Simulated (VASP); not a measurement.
# A VASP study of GeAu2 (revPBE + D4): structure first, properties next, part 2 of 4

What structure does GeAu2 take at this level, and what are its properties? The cell is invented: other elements were put on sites of a known structure type. It may not be a known or stable phase.

VASP 6.6.1; revPBE with D4; plane waves and PAW (Ge_d, Au); invented cell.

Still holding for the runs below: The k-mesh is coarse for a metal.

So far. Step 2 (Full relaxation (revPBE + D4)): It ends with a largest force of 0.008 eV/Å and a pressure of 0.03 GPa.

The database entry behind the starting cell differs from later determinations by our own check (c about 0.5 % long), so it need not match the best structure at ambient conditions.

## 3. Second relaxation

A relaxation keeps the plane waves of the cell it began with, so it is repeated from the new cell, on a basis made for it.

Input file INCAR:

```
SYSTEM = GeAu2
PREC = Accurate
ENCUT = 410
EDIFF = 1E-06
NELM = 100
ISMEAR = -1
SIGMA = 0.05
LREAL = .FALSE.
ALGO = Normal
GGA = RE
IVDW = 13
LORBIT = 11
LWAVE = .FALSE.
LCHARG = .FALSE.
IBRION = 2
NSW = 60
ISIF = 3
EDIFFG = -0.01
```

Input file POSCAR:

```
GeAu2
1.0
    3.0908952756      0.0000000000      0.0000000000
   -1.5454476378      2.6767938295      0.0000000000
    0.0000000000      0.0000000000      6.3443455217
Ge Au
1 2
Direct
    0.0000000000      0.0000000000      0.0000000000
    0.3333333300      0.6666666700      0.3216473570
    0.6666666700      0.3333333300      0.6783526430
```

Input file KPOINTS:

```
Automatic mesh
0
Gamma
8 8 4
0 0 0
```

The projector-augmented-wave data sets are Ge_d and Au (PBE family, release 64).

Command:

```console
> mpirun -np 1 vasp_std
```

What it wrote:

```text
[banner, memory and clock lines left out]
running    1 mpi-ranks, on    1 nodes
 distrk:  each k-point on    1 cores,    1 groups
 distr:  one band on    1 cores,    1 groups

 POSCAR found type information on POSCAR GeAu
 POSCAR found :  2 types and       3 ions
 [... a notice as in an earlier step ...]

 LDA part: xc-table for (Slater+PW92), standard interpolation
 POSCAR, INCAR and KPOINTS ok, starting setup
 FFT: planning ... GRIDC
 FFT: planning ... GRID_SOFT
 FFT: planning ... GRID
 WAVECAR not read
 entering main loop
       N       E                     dE             d eps       ncg     rms          rms(c)
DAV:   1     0.262013505117E+03    0.26201E+03   -0.15951E+04  1818   0.310E+03
DAV:   2     0.159833938730E+02   -0.24603E+03   -0.23745E+03  1636   0.668E+02
DAV:   3    -0.967657726002E+01   -0.25660E+02   -0.25348E+02  1744   0.128E+02
DAV:   4    -0.103379059851E+02   -0.66133E+00   -0.66060E+00  1778   0.210E+01
DAV:   5    -0.103511667663E+02   -0.13261E-01   -0.13260E-01  1796   0.323E+00    0.114E+01
DAV:   6    -0.946982301922E+01    0.88134E+00   -0.37658E+00  1826   0.162E+01    0.849E+00
DAV:   7    -0.943232376076E+01    0.37499E-01   -0.28512E-01  1748   0.467E+00    0.472E+00
DAV:   8    -0.942167589697E+01    0.10648E-01   -0.48081E-02  2046   0.235E+00    0.349E-01
DAV:   9    -0.941975085733E+01    0.19250E-02   -0.13383E-02  2060   0.136E+00    0.118E-01
DAV:  10    -0.941968261698E+01    0.68240E-04   -0.10636E-03  1624   0.270E-01    0.322E-02
DAV:  11    -0.941969148260E+01   -0.88656E-05   -0.49587E-05  1966   0.550E-02    0.998E-03
DAV:  12    -0.941969315698E+01   -0.16744E-05   -0.22217E-06  1362   0.133E-02    0.308E-03
DAV:  13    -0.941969328310E+01   -0.12612E-06   -0.63382E-07   932   0.999E-03
   1 F= -.12221613E+02 E0= -.12217765E+02  d E =-.122216E+02
 curvature:   0.00 expect dE= 0.000E+00 dE for cont linesearch  0.000E+00
 trial: gam= 0.00000 g(F)=  0.726E-05 g(S)=  0.911E-04 ort = 0.000E+00 (trialstep = 0.100E+01)
 search vector abs. value=  0.984E-04
 bond charge predicted
       N       E                     dE             d eps       ncg     rms          rms(c)
DAV:   1    -0.942489828542E+01   -0.52051E-02   -0.24364E-02  1662   0.173E+00    0.207E-01
DAV:   2    -0.942396110041E+01    0.93719E-03   -0.23798E-03  1810   0.525E-01    0.934E-02
DAV:   3    -0.942384026536E+01    0.12084E-03   -0.18368E-04  2000   0.153E-01    0.568E-02
DAV:   4    -0.942379936309E+01    0.40902E-04   -0.46501E-05  2182   0.795E-02    0.148E-02
DAV:   5    -0.942379643040E+01    0.29327E-05   -0.31873E-06  1536   0.229E-02    0.418E-03
DAV:   6    -0.942379604802E+01    0.38238E-06   -0.51263E-07   866   0.793E-03
   2 F= -.12221633E+02 E0= -.12217808E+02  d E =-.196042E-04
 trial-energy change:   -0.000020  1 .order   -0.000034   -0.000098    0.000031
 step:   0.6037(harm=  0.7631)  dis= 0.00025  next Energy=   -12.221640 (dE=-0.265E-04)
 bond charge predicted
       N       E                     dE             d eps       ncg     rms          rms(c)
DAV:   1    -0.942235827109E+01    0.14382E-02   -0.38293E-03  1656   0.684E-01    0.819E-02
DAV:   2    -0.942221018844E+01    0.14808E-03   -0.37454E-04  1816   0.209E-01    0.370E-02
DAV:   3    -0.942219161457E+01    0.18574E-04   -0.28911E-05  2020   0.610E-02    0.224E-02
DAV:   4    -0.942218645238E+01    0.51622E-05   -0.69624E-06  1882   0.316E-02    0.580E-03
DAV:   5    -0.942218663238E+01   -0.18000E-06   -0.73636E-07   878   0.113E-02
   3 F= -.12221641E+02 E0= -.12217807E+02  d E =-.282557E-04
 curvature:  -0.21 expect dE=-0.625E-05 dE for cont linesearch -0.801E-06
 trial: gam= 0.10690 g(F)=  0.553E-05 g(S)=  0.244E-04 ort = 0.194E-04 (trialstep = 0.921E+00)
 search vector abs. value=  0.352E-04
 reached required accuracy - stopping structural energy minimisation
```

Run time: 50 s. Hardware: 1 MPI rank of Intel Xeon Platinum 8488C (Sapphire Rapids), shared host; peak memory 0.17 GiB.

OUTCAR, selected parts (step 3):

```text
  LATTYP: Found a hexagonal cell.
 ALAT       =     3.0908952756
 C/A-ratio  =     2.0525915491

The static configuration has the point symmetry D_3d.

 Found     35 irreducible k-points:

   dimension x,y,z NGX =    20 NGY =   20 NGZ =   42
   dimension x,y,z NGXF=    40 NGYF=   40 NGZF=   84

   ENCUT  =  410.0 eV  30.13 Ry    5.49 a.u.   5.10  5.10 10.47*2*pi/ulx,y,z

   NELECT =      36.0000    total number of electrons

 E-fermi :   8.7157

 k-point     1 :       0.0000    0.0000    0.0000
  band No.  band energies     occupation
    ...
     14       4.5183      2.00000
     15       5.0152      2.00000
     16       5.0152      2.00000
     17       5.5420      2.00000
     18       5.5420      2.00000
     19      15.7460      0.00000
     20      15.7461      0.00000
     21      16.1978      0.00000
     22      16.2093      0.00000

 k-point     2 :       0.1250    0.0000    0.0000
  band No.  band energies     occupation
    ...
     14       4.5133      2.00000
     15       4.9655      2.00000
     16       5.0747      2.00000
     17       5.6101      2.00000
     18       6.0646      2.00000
     19      13.4836      0.00000
     20      14.9933      0.00000
     21      16.0272      0.00000
     22      16.6768      0.00000

  DFT-D4 for vdW energy calculation

  Edisp (eV):   -2.79945

  Total      -0.02445    -0.02445     0.01798    -0.00000     0.00000     0.00000
  in kB      -0.74555    -0.74555     0.54824    -0.00000     0.00000     0.00000
  external pressure =       -0.31 kB  Pullay stress =        0.00 kB

  energy-cutoff  :      410.00
  volume of cell :       52.54
      direct lattice vectors                 reciprocal lattice vectors
     3.091209817  0.000000000  0.000000000     0.323497937  0.186771621  0.000000000
    -1.545604909  2.677066231 -0.000000000     0.000000000  0.373543242  0.000000000
     0.000000000 -0.000000000  6.348891181     0.000000000  0.000000000  0.157507819

 POSITION                                       TOTAL-FORCE (eV/Angst)
 -----------------------------------------------------------------------------------
      0.00000      0.00000      0.00000        -0.000000      0.000000      0.000000
     -0.00000      1.78471      2.04236         0.000000     -0.000000      0.007569
      1.54560      0.89236      4.30653        -0.000000      0.000000     -0.007569
 -----------------------------------------------------------------------------------
    total drift:                                0.000000      0.000000      0.000000

  FREE ENERGIE OF THE ION-ELECTRON SYSTEM (eV)
  ---------------------------------------------------
  free  energy   TOTEN  =       -12.2216413873 eV

  energy  without entropy=      -12.2139731172  energy(sigma->0) =      -12.21780725

 total charge
# of ion       s       p       d       tot
------------------------------------------
    1        1.217   0.973  10.058  12.248
    2        0.581   0.344   8.744   9.669
    3        0.581   0.344   8.744   9.669
--------------------------------------------------
tot          2.380   1.661  27.546  31.587

[... 3 parts as in an earlier step ...]

[... 7 further parts left out ...]
```

CONTCAR:

```
GeAu2
   1.00000000000000
     3.0912098173300140    0.0000000000000000    0.0000000000000000
    -1.5456049086650070    2.6770662306288626   -0.0000000000000000
     0.0000000000000000   -0.0000000000000000    6.3488911813545794
  Ge              Au
     1     2
Direct
     0.0000000000000000    0.0000000000000000    0.0000000000000000
     0.3333333300000021    0.6666666699999979    0.3216872035231254
     0.6666666699999979    0.3333333300000021    0.6783127964768746
```

Little changed from the start: no atom moved by 0.005 Å and no cell edge by 0.1 %.

Numbers from this step:

```yaml
energy_at_zero_smearing: -12.22 eV
fermi_energy: 8.716 eV
pressure: -0.03143 GPa
scf_cycles_over_all_ionic_steps: 24
```

It ends with a largest force of 0.008 eV/Å and a pressure of -0.03 GPa. The volume moved by only 0.09 %, so the volume is settled.

## 4. Density, ELF and potential (revPBE + D4)

The relaxed cell gets a fresh self-consistent run, on a basis set for its own volume, to fix the density and to check the remaining stress.

Edit INCAR of step 3 so:

```diff
@@ -13,6 +13,5 @@
 LWAVE = .FALSE.
-LCHARG = .FALSE.
-IBRION = 2
-NSW = 60
-ISIF = 3
-EDIFFG = -0.01
+LCHARG = .TRUE.
+ISIF = 2
+LELF = .TRUE.
+LVHAR = .TRUE.
```

Input file POSCAR:

```
GeAu2
1.0
    3.0912098173      0.0000000000      0.0000000000
   -1.5456049087      2.6770662306      0.0000000000
    0.0000000000      0.0000000000      6.3488911814
Ge Au
1 2
Direct
    0.0000000000      0.0000000000      0.0000000000
    0.3333333300      0.6666666700      0.3216872035
    0.6666666700      0.3333333300      0.6783127965
```

KPOINTS is that of step 3.

Command:

```console
> mpirun -np 1 vasp_std
```

What it wrote:

```text
[... set-up lines as in an earlier step ...]
 entering main loop
       N       E                     dE             d eps       ncg     rms          rms(c)
DAV:   1     0.256321805397E+03    0.25632E+03   -0.15943E+04  1902   0.307E+03
DAV:   2     0.169953650703E+02   -0.23933E+03   -0.23158E+03  1612   0.673E+02
DAV:   3    -0.965535341585E+01   -0.26651E+02   -0.26329E+02  1756   0.129E+02
DAV:   4    -0.103374600729E+02   -0.68211E+00   -0.68160E+00  1740   0.214E+01
DAV:   5    -0.103518290645E+02   -0.14369E-01   -0.14368E-01  1846   0.334E+00    0.114E+01
DAV:   6    -0.947236305227E+01    0.87947E+00   -0.37625E+00  1832   0.161E+01    0.848E+00
DAV:   7    -0.943486263063E+01    0.37500E-01   -0.28477E-01  1754   0.466E+00    0.472E+00
DAV:   8    -0.942423798220E+01    0.10625E-01   -0.48144E-02  2040   0.234E+00    0.350E-01
DAV:   9    -0.942232091037E+01    0.19171E-02   -0.13367E-02  2060   0.136E+00    0.118E-01
DAV:  10    -0.942225211440E+01    0.68796E-04   -0.10631E-03  1630   0.269E-01    0.324E-02
DAV:  11    -0.942226108068E+01   -0.89663E-05   -0.49527E-05  1966   0.547E-02    0.998E-03
DAV:  12    -0.942226273346E+01   -0.16528E-05   -0.22222E-06  1354   0.133E-02    0.311E-03
DAV:  13    -0.942226285598E+01   -0.12252E-06   -0.65203E-07   962   0.100E-02
   1 F= -.12221718E+02 E0= -.12217883E+02  d E =-.766822E-02
```

It took 27 s on 1 MPI rank; peak memory 0.16 GiB.

Parts of OUTCAR (step 4):

```text
  LATTYP: Found a hexagonal cell.
 ALAT       =     3.0912098173
 C/A-ratio  =     2.0538532020

The static configuration has the point symmetry D_3d.

 Found     35 irreducible k-points:

   ENCUT  =  410.0 eV  30.13 Ry    5.49 a.u.   5.10  5.10 10.48*2*pi/ulx,y,z

   NELECT =      36.0000    total number of electrons

 E-fermi :   8.7158

 k-point     1 :       0.0000    0.0000    0.0000
  band No.  band energies     occupation
    ...
     14       4.5183      2.00000
     15       5.0152      2.00000
     16       5.0152      2.00000
     17       5.5421      2.00000
     18       5.5421      2.00000
     19      15.7461      0.00000
     20      15.7461      0.00000
     21      16.1979      0.00000
     22      16.2093      0.00000

 k-point     2 :       0.1250   -0.0000    0.0000
  band No.  band energies     occupation
    ...
     14       4.5134      2.00000
     15       4.9656      2.00000
     16       5.0748      2.00000
     17       5.6102      2.00000
     18       6.0647      2.00000
     19      13.4837      0.00000
     20      14.9934      0.00000
     21      16.0272      0.00000
     22      16.6768      0.00000

  DFT-D4 for vdW energy calculation

  Edisp (eV):   -2.79945

  Total      -0.02457    -0.02457     0.01840     0.00000     0.00000     0.00000
  in kB      -0.74927    -0.74927     0.56120     0.00000     0.00000     0.00000
  external pressure =       -0.31 kB  Pullay stress =        0.00 kB

  energy-cutoff  :      410.00
  volume of cell :       52.54
      direct lattice vectors                 reciprocal lattice vectors
     3.091209817  0.000000000  0.000000000     0.323497937  0.186771621  0.000000000
    -1.545604909  2.677066231  0.000000000     0.000000000  0.373543242  0.000000000
     0.000000000  0.000000000  6.348891181     0.000000000  0.000000000  0.157507819

 POSITION                                       TOTAL-FORCE (eV/Angst)
 -----------------------------------------------------------------------------------
      0.00000      0.00000      0.00000        -0.000000      0.000000      0.000000
     -0.00000      1.78471      2.04236        -0.000000     -0.000000      0.007142
      1.54560      0.89236      4.30653         0.000000      0.000000     -0.007142
 -----------------------------------------------------------------------------------
    total drift:                                0.000000      0.000000      0.000000

  FREE ENERGIE OF THE ION-ELECTRON SYSTEM (eV)
  ---------------------------------------------------
  free  energy   TOTEN  =       -12.2217176109 eV

  energy  without entropy=      -12.2140493866  energy(sigma->0) =      -12.21788350

[... 5 parts as in an earlier step ...]

[... 6 further parts left out ...]
```

Numbers from this step:

```yaml
scf_cycles: 13
pressure: -0.03124 GPa
```

Valence electrons inside each PAW sphere by angular momentum. Sphere charges, by row:

```
atom  s (e)  p (e)  d (e)  tot (e)
 Ge1  1.217  0.973  10.06    12.25
 Au2  0.581  0.344  8.744    9.669
 Au3  0.581  0.344  8.744    9.669
```

Electrostatic potential energy in the ac plane at fractional y = 0.000, with atoms of Ge within 0.2 Å of it. With pseudopotentials it is smooth inside the atoms' cores, unlike the true potential.

Ten even steps from '_' (-52 eV) to '@' (3 eV), each cell a mean:
```
______::==##@@@@@@@@@@##==::____
__..::==**%%@@@@@@@@@@%%**==::..
--==++**%%@@@@@@@@@@@@@@%%**++==
%%%%%%@@@@@@@@@@@@@@@@@@@@@@%%%%
@@@@@@@@@@@@@@%%%%%%@@@@@@@@@@@@
@@@@@@@@@@%%%%######%%%%@@@@@@@@
@@@@@@@@@@%%****++****%%@@@@@@@@
@@@@@@@@@@##**++++++**##@@@@@@@@
@@@@@@@@@@%%##******##%%@@@@@@@@
@@@@@@@@@@@@%%%%##%%%%@@@@@@@@@@
@@@@@@@@@@@@@@@@@@@@@@@@@@@@@@@@
@@@@@@@@@@@@@@@@@@@@@@@@@@@@@@@@
@@@@@@@@@@@@@@@@@@@@@@@@@@@@@@@@
@@@@@@@@@@@@%%%%%%%%%%@@@@@@@@@@
@@@@@@@@@@%%##******##%%@@@@@@@@
@@@@@@@@@@%%**++++++**##@@@@@@@@
@@@@@@@@@@%%**++++++**%%@@@@@@@@
@@@@@@@@@@%%####****##%%@@@@@@@@
@@@@@@@@@@@@@@%%%%%%@@@@@@@@@@@@
%%%%%%@@@@@@@@@@@@@@@@@@@@@@%%%%
++++**##%%@@@@@@@@@@@@@@%%##**++
....::==##%%@@@@@@@@@@%%##==::..
______::++##@@@@@@@@@@##++::____
______..==##@@@@@@@@@@##==..____
```
Columns run along a (3.1 Å; values clipped at the 3rd and 97th percentile), rows up along c (6.3 Å). Atoms in or near the plane, at fractional coordinates: Ge at (0.00, 0.00).

ELF in the ac plane at fractional y = 0.000, with atoms of Ge within 0.2 Å of it. It is the smooth field of the valence electrons, not physical close to the nuclei.

Values, 24 rows by 16 columns, each cell a mean:
```
0.24 0.19 0.24 0.39 0.48 0.42 0.38 0.32 0.26 0.32 0.38 0.42 0.48 0.39 0.24 0.19
0.28 0.31 0.39 0.47 0.46 0.41 0.37 0.30 0.26 0.30 0.37 0.41 0.46 0.47 0.39 0.31
0.45 0.46 0.47 0.45 0.41 0.39 0.34 0.28 0.26 0.28 0.34 0.39 0.41 0.45 0.47 0.46
0.41 0.40 0.39 0.38 0.36 0.32 0.29 0.27 0.27 0.27 0.29 0.32 0.36 0.38 0.39 0.40
0.32 0.32 0.31 0.30 0.28 0.28 0.29 0.31 0.31 0.31 0.29 0.28 0.28 0.30 0.31 0.32
0.22 0.22 0.23 0.23 0.26 0.30 0.34 0.36 0.36 0.36 0.34 0.30 0.26 0.23 0.23 0.22
0.16 0.17 0.19 0.22 0.27 0.34 0.37 0.37 0.37 0.37 0.37 0.34 0.28 0.22 0.19 0.17
0.14 0.15 0.18 0.22 0.28 0.34 0.37 0.36 0.35 0.36 0.37 0.34 0.28 0.22 0.18 0.15
0.13 0.14 0.17 0.21 0.27 0.32 0.35 0.35 0.35 0.35 0.35 0.32 0.27 0.21 0.17 0.14
0.11 0.12 0.15 0.19 0.22 0.27 0.30 0.32 0.32 0.32 0.30 0.27 0.22 0.19 0.15 0.12
0.10 0.11 0.13 0.17 0.20 0.22 0.24 0.26 0.26 0.26 0.24 0.22 0.20 0.17 0.13 0.11
0.10 0.10 0.12 0.15 0.18 0.21 0.22 0.23 0.23 0.23 0.22 0.21 0.18 0.15 0.12 0.10
0.10 0.11 0.13 0.16 0.19 0.21 0.23 0.25 0.25 0.25 0.23 0.21 0.19 0.16 0.13 0.11
0.11 0.12 0.15 0.18 0.22 0.26 0.29 0.31 0.31 0.31 0.29 0.26 0.22 0.18 0.15 0.12
0.12 0.14 0.16 0.20 0.25 0.31 0.34 0.35 0.34 0.35 0.34 0.31 0.25 0.20 0.16 0.14
0.14 0.15 0.17 0.22 0.28 0.34 0.37 0.36 0.35 0.36 0.37 0.34 0.28 0.22 0.18 0.15
0.16 0.16 0.18 0.22 0.28 0.34 0.37 0.37 0.37 0.37 0.37 0.34 0.28 0.22 0.18 0.16
0.19 0.20 0.21 0.22 0.26 0.31 0.35 0.37 0.37 0.37 0.35 0.31 0.26 0.22 0.21 0.20
0.30 0.30 0.29 0.28 0.27 0.28 0.30 0.32 0.33 0.32 0.30 0.28 0.27 0.28 0.29 0.30
0.40 0.39 0.38 0.36 0.34 0.31 0.28 0.28 0.28 0.28 0.28 0.31 0.34 0.36 0.38 0.39
0.47 0.47 0.46 0.42 0.40 0.37 0.32 0.28 0.26 0.28 0.32 0.37 0.40 0.42 0.46 0.47
0.32 0.35 0.43 0.48 0.45 0.40 0.37 0.30 0.26 0.30 0.37 0.40 0.45 0.48 0.43 0.35
0.22 0.20 0.26 0.41 0.48 0.42 0.38 0.31 0.26 0.31 0.38 0.42 0.48 0.41 0.26 0.20
0.49 0.25 0.18 0.35 0.47 0.43 0.38 0.32 0.26 0.32 0.38 0.43 0.47 0.35 0.18 0.25
```
Columns run along a (3.1 Å), rows up along c (6.3 Å). Atoms in or near the plane, at fractional coordinates: Ge at (0.00, 0.00).

Valence density in the ac plane at fractional y = 0.000, with atoms of Ge within 0.2 Å of it. It is the smooth field of the valence electrons, not physical close to the nuclei.

Ten steps, logarithmic in the rise over the least value, from '_' (0 e/Å³) to '@' (18 e/Å³), each cell a mean:
```
@@@@%%**--::..______..::--**%%@@
####**==::....______....::==**##
++==--::........__........::--==
::..............................
..............::::::............
____......::::::--::::::......__
______....::----------::....____
______....::----------::....____
______....::----------::....____
________....::::::::::....______
__________......::......________
__________..............________
__________..............________
________....::::::::::....______
______....::::------::::....____
______....::----------::....____
______....::----------::....____
____......::::------::::......__
............::::::::::..........
................................
----::::..................::::--
####++==::....______....::==++##
@@%%##**--::..______..::--**##%%
@@@@%%**==::..______..::==**%%@@
```
Columns run along a (3.1 Å), rows up along c (6.3 Å). Atoms in or near the plane, at fractional coordinates: Ge at (0.00, 0.00).

In this run the pressure is -0.03 GPa, small enough to go on.

(Part 2 of 4 ends here.)

[Lines on the potential files, build, host, timing and source positions are cut from VASP's logs without a mark.]

[Logs are printed without paths, hosts, clocks, repeated set-up lines and the standing remarks that a program may print on its own settings, such as how far it seeks lower states.]

[Hosts, paths, dates, database ids (printed as entryN), source tags and the programs' standing remarks are cut or masked in the printed files.]

[A measured line is paired with the nearest computed mode of its activity, which favours agreement.]

[In band tables of VASP the shares of atoms and orbitals are scaled to a sum of 1 inside the atoms' spheres.]
